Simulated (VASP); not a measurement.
**Quasiparticle energies of SnSe2 in VASP**

How does the gap of SnSe2 change from the starting functional to GW? The cell is of the CdI2 type, one of the forms listed for this formula. The start is a cell from a database of measured crystal structures.

Method: PBE; plane waves and PAW (Sn_d_GW, Se_GW), in the first sound run; inputs show where later runs differ, in VASP 6.6.1.

## (1) The starting structure

The structure is trigonal, space group P-3m1 (No. 164). Conventional cell: a = 3.811 Å, b = 3.811 Å, c = 6.136 Å, α = 90.00°, β = 90.00°, γ = 120.00°. Nearest to Sn lie 6 Se at 2.68 Å. Nearest to Se lie 3 Sn at 2.68 Å. Farther neighbours and most contacts between anions are not listed.

As a file:

```
Sn Se
1.0
     3.81100    0.00000    0.00000
    -1.90550    3.30042    0.00000
     0.00000    0.00000    6.13600
Sn Se
1 2
Direct
  0.00000 0.00000 0.00000
  0.33333 0.66667 0.24900
  0.66667 0.33333 0.75100
```

## (2) Ground state, k-mesh 3×3×2

The orbitals come from a self-consistent PBE run with a tight EDIFF and a narrow smearing. KPOINTS_OPT adds the bands along a path, which shows whether the mesh holds the band edges.

Input file INCAR:

```
SYSTEM = SnSe2
PREC = Accurate
ENCUT = 300
EDIFF = 1E-08
NELM = 100
ISMEAR = 0
SIGMA = 0.01
LREAL = .FALSE.
ALGO = Normal
GGA = PE
NBANDS = 19
LORBIT = 11
LWAVE = .TRUE.
LCHARG = .FALSE.
KPAR = 2
```

Input file POSCAR:

```
SnSe2
1.0
    3.8110000000      0.0000000000      0.0000000000
   -1.9055000000      3.3004228138      0.0000000000
    0.0000000000      0.0000000000      6.1360000000
Sn Se
1 2
Direct
    0.0000000000      0.0000000000      0.0000000000
    0.3333333333      0.6666666667      0.2490000000
    0.6666666667      0.3333333333      0.7510000000
```

Input file KPOINTS:

```
Automatic mesh
0
Gamma
3 3 2
0 0 0
```

Input file KPOINTS_OPT:

```
Line mode
12
Line-mode
Reciprocal
  0.00000000   0.00000000   0.00000000 GAMMA
  0.50000000   0.00000000   0.00000000 M

  0.50000000   0.00000000   0.00000000 M
  0.33333333   0.33333333   0.00000000 K

  0.33333333   0.33333333   0.00000000 K
  0.00000000   0.00000000   0.00000000 GAMMA

  0.00000000   0.00000000   0.00000000 GAMMA
  0.00000000   0.00000000   0.50000000 A

  0.00000000   0.00000000   0.50000000 A
  0.50000000   0.00000000   0.50000000 L

  0.50000000   0.00000000   0.50000000 L
  0.33333333   0.33333333   0.50000000 H

  0.33333333   0.33333333   0.50000000 H
  0.00000000   0.00000000   0.50000000 A

  0.50000000   0.00000000   0.50000000 L
  0.50000000   0.00000000   0.00000000 M

  0.33333333   0.33333333   0.00000000 K
  0.33333333   0.33333333   0.50000000 H
```

The projector-augmented-wave data sets are Sn_d_GW and Se_GW (PBE family, release 64).

On the command line:

```
$ mpirun -np 8 vasp_std
```

The program printed:

```text
[banner, memory and clock lines left out]
running    8 mpi-ranks, on    1 nodes
 distrk:  each k-point on    4 cores,    2 groups
 distr:  one band on    1 cores,    4 groups

 POSCAR found type information on POSCAR SnSe
 POSCAR found :  2 types and       3 ions
|                                                                             |
|           W    W    AA    RRRRR   N    N  II  N    N   GGGG   !!!           |
|           W    W   A  A   R    R  NN   N  II  NN   N  G    G  !!!           |
|           W    W  A    A  R    R  N N  N  II  N N  N  G       !!!           |
|           W WW W  AAAAAA  RRRRR   N  N N  II  N  N N  G  GGG   !            |
|           WW  WW  A    A  R   R   N   NN  II  N   NN  G    G                |
|           W    W  A    A  R    R  N    N  II  N    N   GGGG   !!!           |
|                                                                             |
|     For optimal performance we recommend to set                             |
|       NCORE = 2 up to number-of-cores-per-socket                            |
|     NCORE specifies how many cores store one orbital (NPAR=cpu/NCORE).      |
|     This setting can greatly improve the performance of VASP for DFT.       |
|     The default, NCORE=1 might be grossly inefficient on modern             |
|     multi-core architectures or massively parallel machines. Do your        |
|     Unfortunately you need to use the default for GW and RPA                |
|     calculations (for HF NCORE is supported but not extensively tested      |
|     yet).                                                                   |
|                                                                             |

 LDA part: xc-table for (Slater+PW92), standard interpolation
|                                                                             |
|           W    W    AA    RRRRR   N    N  II  N    N   GGGG   !!!           |
|           W    W   A  A   R    R  NN   N  II  NN   N  G    G  !!!           |
|           W    W  A    A  R    R  N N  N  II  N N  N  G       !!!           |
|           W WW W  AAAAAA  RRRRR   N  N N  II  N  N N  G  GGG   !            |
|           WW  WW  A    A  R   R   N   NN  II  N   NN  G    G                |
|           W    W  A    A  R    R  N    N  II  N    N   GGGG   !!!           |
|                                                                             |
|     The number of bands has been changed from the values supplied in        |
|     The orbitals not found in the WAVECAR file will be initialized with     |
|     random numbers, which is usually adequate. For correlated               |
|     calculations, however, you should redo the groundstate calculation.     |
|     I found NBANDS = 19. Now, NBANDS = 20.                                  |
|                                                                             |

 POSCAR, INCAR and KPOINTS ok, starting setup
 FFT: planning ... GRIDC
 FFT: planning ... GRID_SOFT
 FFT: planning ... GRID
 WAVECAR not read
 entering main loop
       N       E                     dE             d eps       ncg     rms          rms(c)
DAV:   1     0.128732522025E+03    0.12873E+03   -0.85212E+03   360   0.326E+03
DAV:   2    -0.119207379898E+01   -0.12992E+03   -0.12614E+03   400   0.598E+02
DAV:   3    -0.114655605496E+02   -0.10273E+02   -0.10233E+02   368   0.840E+01
DAV:   4    -0.116561885696E+02   -0.19063E+00   -0.19043E+00   340   0.101E+01
DAV:   5    -0.116714205216E+02   -0.15232E-01   -0.15231E-01   404   0.353E+00    0.771E+00
DAV:   6    -0.113603942952E+02    0.31103E+00   -0.58123E-01   392   0.219E+01    0.478E+00
DAV:   7    -0.113335986101E+02    0.26796E-01   -0.21633E-01   336   0.530E+00    0.150E+00
DAV:   8    -0.113342237559E+02   -0.62515E-03   -0.22770E-02   336   0.379E+00    0.143E-01
DAV:   9    -0.113342223052E+02    0.14507E-05   -0.28451E-03   328   0.119E+00    0.374E-02
DAV:  10    -0.113343305810E+02   -0.10828E-03   -0.28521E-04   280   0.132E-01    0.144E-02
DAV:  11    -0.113343506874E+02   -0.20106E-04   -0.34411E-05   320   0.847E-02    0.882E-03
DAV:  12    -0.113343545836E+02   -0.38963E-05   -0.78494E-06   292   0.296E-02    0.239E-03
DAV:  13    -0.113343547326E+02   -0.14902E-06   -0.56715E-07   352   0.757E-03    0.791E-04
DAV:  14    -0.113343546591E+02    0.73557E-07   -0.99900E-08   280   0.345E-03    0.224E-04
DAV:  15    -0.113343546581E+02    0.99271E-09   -0.42255E-09   220   0.138E-03
   1 F= -.11334355E+02 E0= -.11334355E+02  d E =-.993630E-44
 Start KPOINTS_OPT (optional k-point list driver)
k-point batch [1-6\108]
       N       E                     dE             ncg
DAV:   1    -0.298833682893E+03   -0.93696E+03      360
DAV:   2    -0.112013949859E+04   -0.82131E+03      416
DAV:   3    -0.118607106593E+04   -0.65932E+02      384
DAV:   4    -0.118733746594E+04   -0.12664E+01      332
DAV:   5    -0.118745812233E+04   -0.12066E+00      404
DAV:   6    -0.118745840620E+04   -0.28387E-03      336
DAV:   7    -0.118745841164E+04   -0.54449E-05      376
DAV:   8    -0.118745841170E+04   -0.57375E-07      336
DAV:   9    -0.118745841170E+04   -0.12410E-08      264
[...]
k-point batch [103-108\108]
       N       E                     dE             ncg
DAV:   1    -0.364318353797E+03   -0.45455E+04      344
DAV:   2    -0.120637082191E+04   -0.84205E+03      400
DAV:   3    -0.127816941070E+04   -0.71799E+02      360
DAV:   4    -0.127947945211E+04   -0.13100E+01      336
DAV:   5    -0.127957794913E+04   -0.98497E-01      444
DAV:   6    -0.127957814111E+04   -0.19197E-03      312
DAV:   7    -0.127957814495E+04   -0.38422E-05      440
DAV:   8    -0.127957814497E+04   -0.21447E-07      304
DAV:   9    -0.127957814497E+04    0.21805E-09      304
 writing wavefunctions
```

The job ended after 5.6 s (8 MPI ranks of AMD EPYC 9R45, shared host; peak memory 0.84 GiB; 37 s of CPU time).

The logs omit lines about the potential files and the build; timing stands in the text.

From OUTCAR (step 2):

```text
ion  position               nearest neighbor table
   1  0.000  0.000  0.000-   2 2.68   3 2.68   2 2.68   3 2.68   3 2.68   2 2.68
   2  0.333  0.667  0.249-   1 2.68   1 2.68   1 2.68
   3  0.667  0.333  0.751-   1 2.68   1 2.68   1 2.68

  LATTYP: Found a hexagonal cell.
 ALAT       =     3.8110000000
 C/A-ratio  =     1.6100760955

 Subroutine GETGRP returns: Found 12 space group operations
 (whereof 12 operations were pure point group operations)

The static configuration has the point symmetry D_3d.

 Found      6 irreducible k-points:

   k-points           NKPTS =      6   k-points in BZ     NKDIM =      6   number of bands    NBANDS=     20

   dimension x,y,z NGX =    24 NGY =   24 NGZ =   36
   dimension x,y,z NGXF=    48 NGYF=   48 NGZF=   72

   ENCUT  =  300.0 eV  22.05 Ry    4.70 a.u.   5.38  5.38  8.67*2*pi/ulx,y,z

   NELECT =      26.0000    total number of electrons

 k-points in reciprocal lattice and weights: Automatic mesh
   0.00000000  0.00000000  0.00000000       0.056
   0.33333333  0.00000000  0.00000000       0.333
   0.33333333  0.33333333  0.00000000       0.111
   0.00000000  0.00000000  0.50000000       0.056
   0.33333333  0.00000000  0.50000000       0.333
   0.33333333  0.33333333  0.50000000       0.111

 average (electrostatic) potential at core
       1 -77.2170       2 -54.0527       3 -54.0527

 E-fermi :   3.4842

 k-point     1 :       0.0000    0.0000    0.0000
  band No.  band energies     occupation
    ...
      9       2.6891      2.00000
     10       2.6891      2.00000
     11       3.0054      2.00000
     12       3.0054      2.00000
     13       3.3876      2.00000
     14       4.4477      0.00000
     15       6.3017      0.00000
     16       7.9930      0.00000
     17       7.9930      0.00000
     18      11.4854      0.00000
    ...

 k-point     2 :       0.3333    0.0000    0.0000
  band No.  band energies     occupation
    ...
      9      -0.7124      2.00000
     10       0.5225      2.00000
     11       1.0150      2.00000
     12       2.8358      2.00000
     13       3.1900      2.00000
     14       4.8939      0.00000
     15       7.3471      0.00000
     16       8.8765      0.00000
     17       9.1837      0.00000
     18      10.0919      0.00000
    ...

 k-point     3 :       0.3333    0.3333    0.0000
  band No.  band energies     occupation
    ...
      9      -0.3269      2.00000
     10      -0.3269      2.00000
     11       0.0251      2.00000
     12       1.8635      2.00000
     13       1.8635      2.00000
     14       4.8021      0.00000
     15      10.0250      0.00000
     16      10.0250      0.00000
     17      10.5832      0.00000
     18      10.7791      0.00000
    ...

  Total        3.5648422      3.5648422      2.2703078     -0.0000000      0.0000000      0.0000000
  in kB       74.0043095     74.0043095     47.1304349     -0.0000000      0.0000000      0.0000000
  external PRESSURE =      65.0463513 kB  Pullay stress =       0.0000000 kB

  energy-cutoff  :      300.00
  volume of cell :       77.18
      direct lattice vectors                 reciprocal lattice vectors
     3.811000000  0.000000000  0.000000000     0.262398321  0.151495741  0.000000000
    -1.905500000  3.300422814  0.000000000     0.000000000  0.302991482  0.000000000
     0.000000000  0.000000000  6.136000000     0.000000000  0.000000000  0.162972621

 POSITION                                       TOTAL-FORCE (eV/Angst)
 -----------------------------------------------------------------------------------
      0.00000      0.00000      0.00000        -0.000000      0.000000      0.000000
     -0.00000      2.20028      1.52786        -0.000000      0.000000      0.693167
      1.90550      1.10014      4.60814         0.000000      0.000000     -0.693167
 -----------------------------------------------------------------------------------
    total drift:                                0.000000      0.000000      0.000000

  FREE ENERGIE OF THE ION-ELECTRON SYSTEM (eV)
  ---------------------------------------------------
  free  energy   TOTEN  =       -11.3343546581 eV

  energy  without entropy=      -11.3343546581  energy(sigma->0) =      -11.33435466

 total charge
# of ion       s       p       d       f       tot
--------------------------------------------------
    1        0.999   1.006  10.201   0.041  12.246
    2        1.467   2.323   0.028   0.000   3.819
    3        1.467   2.323   0.028   0.000   3.819
--------------------------------------------------
tot          3.933   5.653  10.258   0.041  19.884

[... 3 further parts left out ...]
```

Numbers from this step:

* free energy (TOTEN): -11.33 eV
* Fermi energy: 3.484 eV
* pressure: 6.505 GPa
* least gap on mesh and path: 0.7058 eV
* least direct gap on mesh and path: 1.060 eV

The highest empty bands on the path are converged less tightly, to about 0.1 eV. Electronic bands along the path, in eV, zero at the valence-band top; v1 is the highest filled band, c1 the lowest empty one:

```csv
point,v4,v3,v2,v1,c1,c2,c3,c4
Γ,-0.74,-0.42,-0.42,-0.04,1.02,2.87,4.56,4.56
0.55 of the way,-2.57,-2.15,-0.33,-0.18,1.80,3.93,5.39,5.80
M,-2.96,-2.73,-1.24,-0.34,1.10,3.72,5.40,5.42
0.45 of the way,-3.29,-2.92,-1.25,-1.20,1.48,5.02,5.16,6.34
K,-3.76,-3.40,-1.57,-1.57,1.37,6.59,6.59,7.15
0.45 of the way,-3.59,-1.65,-1.45,-0.27,2.07,5.05,5.34,5.75
Γ,-0.74,-0.42,-0.42,-0.04,1.02,2.87,4.56,4.56
0.45 of the way,-0.79,-0.79,-0.35,-0.35,1.79,2.88,4.44,4.44
A,-0.83,-0.83,-0.27,-0.27,2.38,2.84,4.29,4.29
0.45 of the way,-1.78,-1.73,-1.50,-0.41,1.79,4.39,5.48,5.75
L,-2.57,-2.04,-0.89,-0.73,0.82,4.20,4.77,5.78
0.45 of the way,-3.52,-2.69,-0.66,-0.48,1.60,4.59,5.37,5.45
H,-4.26,-3.78,-0.41,-0.41,2.50,4.68,4.68,6.16
0.55 of the way,-2.66,-1.81,-1.02,-0.80,2.20,4.40,5.79,5.85
A,-0.83,-0.83,-0.27,-0.27,2.38,2.84,4.29,4.29
jump to L,-2.57,-2.04,-0.89,-0.73,0.82,4.20,4.77,5.78
0.45 of the way,-2.65,-2.52,-0.81,-0.56,0.73,3.98,5.52,5.88
M,-2.96,-2.73,-1.24,-0.34,1.10,3.72,5.40,5.42
jump to K,-3.76,-3.40,-1.57,-1.57,1.37,6.59,6.59,7.15
0.45 of the way,-4.01,-3.57,-1.07,-1.07,1.81,5.67,5.67,6.74
H,-4.26,-3.78,-0.41,-0.41,2.50,4.68,4.68,6.16
```

Of the projections kept (Sn, Se), the largest for each band there; the rest of the weight can lie on other orbitals:

```csv
point,v4,v3,v2,v1,c1,c2,c3,c4
Γ,Se 0.76,Se 0.90,Se 0.90,Se 0.87,Se 0.51,Sn 0.60,Sn 0.70,Sn 0.70
M,Se 0.77,Se 0.67,Se 0.85,Se 0.91,Se 0.53,Sn 0.58,Se 0.65,Sn 0.59
K,Se 0.68,Se 0.63,Se 0.91,Se 0.91,Se 0.53,Se 0.58,Se 0.58,Sn 0.51
Γ,Se 0.76,Se 0.90,Se 0.90,Se 0.87,Se 0.51,Sn 0.60,Sn 0.70,Sn 0.70
A,Se 0.77,Se 0.77,Se 0.90,Se 0.90,Se 0.54,Sn 0.64,Sn 0.72,Sn 0.72
L,Se 0.65,Se 0.73,Se 0.87,Se 0.91,Se 0.53,Se 0.65,Sn 0.65,Sn 0.50
```

The cell has a gap of 0.706 eV on mesh and path and a pressure of +6.5 GPa, which holds the misfit of the given cell and coordinates with this functional, and any error of cutoff, mesh and data sets. Spin-orbit coupling is left out, which can shift or reorder these edges. Forces of up to 0.69 eV/Å remain in these settings.

## (3) Empty bands, k-mesh 3×3×2

ALGO = Exact makes the empty bands from the converged ground state in one step. LOPTICS writes the k-derivatives of the orbitals (WAVEDER), which give the long-wavelength limit of the screening.

Input file INCAR:

```
SYSTEM = SnSe2
PREC = Accurate
ENCUT = 300
ISMEAR = 0
SIGMA = 0.01
LREAL = .FALSE.
GGA = PE
NBANDS = 176
ALGO = Exact
NELM = 1
LWAVE = .TRUE.
LCHARG = .FALSE.
LOPTICS = .TRUE.
NEDOS = 1000
CSHIFT = 0.1
```

POSCAR is that of step 2.

KPOINTS is that of step 2.

On the command line:

```
$ mpirun -np 8 vasp_std
```

The program printed:

```text
[banner, memory and clock lines left out]
running    8 mpi-ranks, on    1 nodes
 distrk:  each k-point on    8 cores,    1 groups
 distr:  one band on    1 cores,    8 groups

 POSCAR found type information on POSCAR SnSe
 POSCAR found :  2 types and       3 ions
 [... a notice as in an earlier step ...]

 LDA part: xc-table for (Slater+PW92), standard interpolation
 found WAVECAR, reading the header
  number of bands has changed, file:    20 present:   176
  trying to continue reading WAVECAR, but it might fail
 POSCAR, INCAR and KPOINTS ok, starting setup
 FFT: planning ... GRIDC
 FFT: planning ... GRID_SOFT
 FFT: planning ... GRID
 reading WAVECAR
 random initialization beyond band           20
 the WAVECAR file was read successfully
 initial charge from wavefunction
 entering main loop
       N       E                     dE             d eps       ncg     rms          rms(c)
DIA:   1    -0.113343546719E+02   -0.11334E+02    0.00000E+00     0   0.000E+00
   1 F= -.11334355E+02 E0= -.11334355E+02  d E =-.533223E-13
 writing wavefunctions
 optical routines
 imaginary and real dielectric function
 recalculating local potential from charge density
 direction            1
 direction            2
 direction            3
```

The job ended after 2.8 s (8 MPI ranks; peak memory 0.89 GiB; 16 s of CPU time).

Parts of OUTCAR (step 3):

```text
The static configuration has the point symmetry D_3d.

 Found      6 irreducible k-points:

   k-points           NKPTS =      6   k-points in BZ     NKDIM =      6   number of bands    NBANDS=    176

   NELECT =      26.0000    total number of electrons

 E-fermi :   3.4350

 k-point     3 :       0.3333    0.3333    0.0000
  band No.  band energies     occupation
    ...
      9      -0.3269      2.00000
     10      -0.3269      2.00000
     11       0.0251      2.00000
     12       1.8635      2.00000
     13       1.8635      2.00000
     14       4.8021      0.00000
     15      10.0250      0.00000
     16      10.0250      0.00000
     17      10.5832      0.00000
     18      10.7792      0.00000
    ...

 k-point     4 :       0.0000    0.0000    0.5000
  band No.  band energies     occupation
    ...
      9       1.3341      2.00000
     10       2.5994      2.00000
     11       2.5994      2.00000
     12       3.1592      2.00000
     13       3.1592      2.00000
     14       5.8065      0.00000
     15       6.2736      0.00000
     16       7.7208      0.00000
     17       7.7208      0.00000
     18      11.5558      0.00000
    ...

  Total        3.5651553      3.5651553      2.2701146     -0.0000000      0.0000000      0.0000000
  in kB       74.0108099     74.0108099     47.1264244     -0.0000000      0.0000000      0.0000000
  external PRESSURE =      65.0493481 kB  Pullay stress =       0.0000000 kB

 POSITION                                       TOTAL-FORCE (eV/Angst)
 -----------------------------------------------------------------------------------
      0.00000      0.00000      0.00000         0.000000      0.000000      0.000000
     -0.00000      2.20028      1.52786         0.000000     -0.000000      0.693200
      1.90550      1.10014      4.60814        -0.000000      0.000000     -0.693200
 -----------------------------------------------------------------------------------
    total drift:                                0.000000      0.000000      0.000000

  FREE ENERGIE OF THE ION-ELECTRON SYSTEM (eV)
  ---------------------------------------------------
  free  energy   TOTEN  =       -11.3343546719 eV

  energy  without entropy=      -11.3343546719  energy(sigma->0) =      -11.33435467

 plasma frequency squared (from intraband transitions) (eV^2)
  --------------------------------------------------------------------------------------
       0.000       0.000       0.000
       0.000       0.000       0.000
       0.000       0.000       0.000

[... 10 parts as in an earlier step ...]

[... 2 further parts left out ...]
```

The gap is read on the k-mesh alone, so it is an upper bound where the band edges lie off the mesh.

A gap read on the k-mesh alone can miss the band edges.

Numbers from this step:

```yaml
gap_on_the_k_mesh: 1.060 eV
least_direct_gap_on_the_k_mesh: 1.060 eV
```

WAVECAR now holds 176 bands for 26 electrons. Its independent-particle dielectric tensor has xx, yy, zz = 23.7, 23.7, 21.5 on this mesh, which isn't tested for convergence in mesh or bands and lacks local fields.

(Part 1 of 3 ends here.)

[Lines on the potential files, build, host, timing and source positions are cut from VASP's logs without a mark.]

[Logs are printed without paths, hosts, clocks, repeated set-up lines and the standing remarks that a program may print on its own settings, such as how far it seeks lower states.]

[Hosts, paths, dates, database ids (printed as entryN), source tags and the programs' standing remarks are cut or masked in the printed files.]

[Pressures printed for these runs are not shown converged in the cutoff: they can be off by several GPa and have the wrong sign.]

[In band tables of VASP the shares of atoms and orbitals are scaled to a sum of 1 inside the atoms' spheres.]
